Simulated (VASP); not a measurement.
These are PBE GGA, VASP's PBE PAW potentials (set 64) (plane waves; VASP 6.6.1) values and carry that method's errors.

A VASP calculation is set up with these files.

INCAR:
```
! general
SYSTEM   =  TiS2
PREC     =  Accurate
ENCUT    =  480
LREAL    =  F
LASPH    =  T

! electronic loop
EDIFF    =  1E-6
NELM     =  100
ALGO     =  Normal
LMAXMIX  =  4

! smearing
ISMEAR   =  1
SIGMA    =  0.1

! functional
GGA      =  PE

! ions
IBRION   =  2
NSW      =  60
ISIF     =  3
EDIFFG   =  -0.02

! output
LWAVE    =  F
LCHARG   =  F
```

**KPOINTS**
```
Automatic mesh
0
Gamma
9 9 5
0 0 0
```

POSCAR:
```
TiS2
1
    3.4053973115     0.0000000000     0.0000000000
   -1.7026986558     2.9491609532     0.0000000000
    0.0000000000    -0.0000000000     6.3028912191
Ti S
1 2
Direct
  0.0000000000   0.0000000000   0.0000000000
  0.3333330000   0.6666670000   0.2262035522
  0.6666670000   0.3333330000   0.7737964478
```

POTCAR, in this order: Ti_sv S (PBE.64 set). Program: vasp_std.

Output of the run:

**OUTCAR**
```
 ion  position               nearest neighbor table
   1  0.000  0.000  0.000-   2 2.43   3 2.43   3 2.43   2 2.43   3 2.43   2 2.43
   2  0.333  0.667  0.226-   1 2.43   1 2.43   1 2.43
   3  0.667  0.333  0.774-   1 2.43   1 2.43   1 2.43
  LATTYP: Found a hexagonal cell.
 ALAT       =     3.4053973115
 C/A-ratio  =     1.8508534079
 Subroutine PRICEL returns:
 Original cell was already a primitive cell.
 Subroutine GETGRP returns: Found 12 space group operations
The static configuration has the point symmetry D_3d.
The dynamic configuration has the point symmetry D_3d.
 Subroutine INISYM returns: Found 12 space group operations
 Subroutine IBZKPT returns following result:
 Found     50 irreducible k-points:

 Following reciprocal coordinates:
            Coordinates               Weight
  0.000000  0.000000  0.000000      1.000000
  0.111111 -0.000000  0.000000      6.000000
  0.222222  0.000000  0.000000      6.000000
  0.333333  0.000000  0.000000      6.000000
  0.444444  0.000000  0.000000      6.000000
  0.111111  0.111111  0.000000      6.000000
  0.222222  0.111111  0.000000     12.000000
...
```

**OSZICAR**
```
       N       E                     dE             d eps       ncg     rms          rms(c)
DAV:   1     0.200699715177E+03    0.20070E+03   -0.11329E+04  1600   0.140E+03
DAV:   2    -0.337432927325E+01   -0.20407E+03   -0.20225E+03  1808   0.359E+02
DAV:   3    -0.232662560760E+02   -0.19892E+02   -0.19482E+02  2544   0.106E+02
DAV:   4    -0.238040457429E+02   -0.53779E+00   -0.53757E+00  2088   0.177E+01
DAV:   5    -0.238275568654E+02   -0.23511E-01   -0.23510E-01  2584   0.312E+00    0.147E+01
DAV:   6    -0.210288367315E+02    0.27987E+01   -0.41348E+01  2216   0.526E+01    0.115E+01
DAV:   7    -0.202588482996E+02    0.76999E+00   -0.21060E+01  2280   0.332E+01    0.586E+00
DAV:   8    -0.200566163785E+02    0.20223E+00   -0.47118E+00  1992   0.170E+01    0.321E+00
DAV:   9    -0.199597298256E+02    0.96887E-01   -0.66803E-01  2080   0.653E+00    0.709E-01
DAV:  10    -0.199595503269E+02    0.17950E-03   -0.37485E-02  2080   0.156E+00    0.383E-01
DAV:  11    -0.199646765301E+02   -0.51262E-02   -0.45735E-02  2376   0.149E+00    0.553E-01
DAV:  12    -0.199595998933E+02    0.50766E-02   -0.29290E-02  2360   0.122E+00    0.703E-02
DAV:  13    -0.199596502679E+02   -0.50375E-04   -0.28074E-04  1720   0.136E-01    0.383E-02
DAV:  14    -0.199596506506E+02   -0.38270E-06   -0.80117E-05  2328   0.720E-02    0.156E-02
DAV:  15    -0.199596518716E+02   -0.12210E-05   -0.25371E-05  2232   0.313E-02    0.701E-03
DAV:  16    -0.199596521378E+02   -0.26621E-06   -0.49913E-06  1632   0.178E-02
   1 F= -.19959652E+02 E0= -.19959441E+02  d E =-.199597E+02
       N       E                     dE             d eps       ncg     rms          rms(c)
DAV:   1    -0.199602108822E+02   -0.55901E-03   -0.15860E-02  1856   0.162E+00    0.196E-01
DAV:   2    -0.199599508852E+02    0.26000E-03   -0.38720E-03  1784   0.668E-01    0.959E-02
DAV:   3    -0.199598038390E+02    0.14705E-03   -0.21975E-03  2240   0.315E-01    0.682E-02
DAV:   4    -0.199597399470E+02    0.63892E-04   -0.43804E-04  2040   0.193E-01    0.218E-02
DAV:   5    -0.199597441809E+02   -0.42339E-05   -0.31270E-05  2016   0.405E-02    0.155E-02
DAV:   6    -0.199597458537E+02   -0.16728E-05   -0.76049E-06  2144   0.158E-02    0.936E-03
DAV:   7    -0.199597460704E+02   -0.21670E-06   -0.22911E-06  1416   0.102E-02
   2 F= -.19959746E+02 E0= -.19959538E+02  d E =-.939326E-04
       N       E                     dE             d eps       ncg     rms          rms(c)
DAV:   1    -0.199602334788E+02   -0.48763E-03   -0.15857E-02  1808   0.163E+00    0.196E-01
DAV:   2    -0.199599758242E+02    0.25765E-03   -0.39447E-03  1760   0.673E-01    0.967E-02
DAV:   3    -0.199598250427E+02    0.15078E-03   -0.22002E-03  2208   0.315E-01    0.675E-02
DAV:   4    -0.199597622279E+02    0.62815E-04   -0.43607E-04  2056   0.193E-01    0.218E-02
DAV:   5    -0.199597664045E+02   -0.41766E-05   -0.30310E-05  1984   0.403E-02    0.155E-02
DAV:   6    -0.199597681215E+02   -0.17170E-05   -0.75966E-06  2112   0.158E-02    0.927E-03
DAV:   7    -0.199597683573E+02   -0.23588E-06   -0.23634E-06  1480   0.103E-02
   3 F= -.19959768E+02 E0= -.19959567E+02  d E =-.116220E-03
       N       E                     dE             d eps       ncg     rms          rms(c)
DAV:   1    -0.199598094663E+02   -0.41345E-04   -0.92666E-03  1600   0.844E-01    0.823E-02
DAV:   2    -0.199598547207E+02   -0.45254E-04   -0.16541E-03  2192   0.305E-01    0.608E-02
DAV:   3    -0.199597932382E+02    0.61483E-04   -0.59733E-04  2176   0.180E-01    0.338E-02
DAV:   4    -0.199597865436E+02    0.66946E-05   -0.25669E-05  2032   0.475E-02    0.153E-02
DAV:   5    -0.199597860708E+02    0.47283E-06   -0.90252E-06  2576   0.211E-02
   4 F= -.19959786E+02 E0= -.19959592E+02  d E =-.177135E-04
```

### OUTCAR
```
------------------------ aborting loop because EDIFF is reached ----------------------------------------
  FORCE on cell =-STRESS in cart. coord.  units (eV):
  Direction    XX          YY          ZZ          XY          YZ          ZX
  --------------------------------------------------------------------------------------
  Total        0.0040917      0.0040917      0.0524457     -0.0000000     -0.0000000     -0.0000000
  in kB        0.1032823      0.1032823      1.3238319     -0.0000000     -0.0000000     -0.0000000
  external PRESSURE =       0.5101322 kB  Pullay stress =       0.0000000 kB
  volume of cell :       63.47
      direct lattice vectors                 reciprocal lattice vectors
     3.411716472 -0.000000000  0.000000000     0.293107592  0.169225726 -0.000000000
    -1.705858236  2.954633509 -0.000000000     0.000000000  0.338451452 -0.000000000
     0.000000000 -0.000000000  6.296674426    -0.000000000 -0.000000000  0.158813992
  FREE ENERGIE OF THE ION-ELECTRON SYSTEM (eV)
  ---------------------------------------------------
  free  energy   TOTEN  =       -19.9597860708 eV

  energy  without entropy=      -19.9592044337  energy(sigma->0) =      -19.95959219

 reached required accuracy - stopping structural energy minimisation
```
(Selected blocks of OUTCAR.)

File CONTCAR:
```
TiS2
   1.00000000000000
     3.4117164722235418   -0.0000000000001071    0.0000000000000000
    -1.7058582361619565    2.9546335089838691   -0.0000000000000000
     0.0000000000000000   -0.0000000000000000    6.2966744259666472
  Ti              S
     1     2
Direct
     1.0000000000000000    1.0000000000000000    0.0000000000000000
     0.3333330000000032    0.6666669999999968    0.2255859861931250
     0.6666669999999968    0.3333330000000032    0.7744140138068749
```

**OUTCAR**
```
 val. band max:        4.3722081050   @ k =   0.0000   0.0000   0.2000

 cond. band min:       4.3883263476   @ k =   0.0000   0.0000   0.0000


 Fermi energy:         4.3735533295

 k-point     1 :       0.0000    0.0000    0.0000
  band No.  band energies     occupation
      1     -53.3528      2.00000
      2     -29.5768      2.00000
      3     -29.5281      2.00000
      4     -29.5281      2.00000
      5      -9.2320      2.00000
      6      -7.8721      2.00000
      7      -0.5894      2.00000
      8       1.5914      2.00000
      9       1.5914      2.00000
     10       3.6832      2.00000
     11       4.3883      0.75296
     12       4.3883      0.75284
     13       4.8075     -0.00000
     14       4.8075     -0.00000
     15       5.2610     -0.00000
     16       7.9142      0.00000

 k-point     2 :       0.1111   -0.0000    0.0000
  band No.  band energies     occupation
      1     -53.3515      2.00000
      2     -29.5739      2.00000
      3     -29.5430      2.00000
      4     -29.5315      2.00000
      5      -9.0902      2.00000
      6      -7.8320      2.00000
      7      -0.4184      2.00000
      8       1.2728      2.00000
      9       1.6408      2.00000
     10       3.3331      2.00000
     11       3.8177      2.00000
     12       3.8319      2.00000
     13       4.9578     -0.00000
     14       5.3394     -0.00000
     15       5.5205     -0.00000
     16       7.5493      0.00000

 k-point     3 :       0.2222    0.0000    0.0000
  band No.  band energies     occupation
      1     -53.3480      2.00000
      2     -29.5810      2.00000
      3     -29.5663      2.00000
      4     -29.5401      2.00000
      5      -8.7005      2.00000
      6      -7.7290      2.00000
      7       0.0508      2.00000
      8       0.7247      2.00000
      9       1.7329      2.00000
     10       1.7973      2.00000
     11       3.2438      2.00000
     12       3.6540      2.00000
     13       4.7997     -0.00000
...
```

Without a dispersion term in the relaxation, distances and binding between the weakly bound layers, chains or molecules are unreliable, and so is what depends on them.

The compound is TiS2 in the 1T layered structure. This run relaxes it. Symmetry was kept, so distortions that lower it aren't found. The start is the result of an earlier pass.
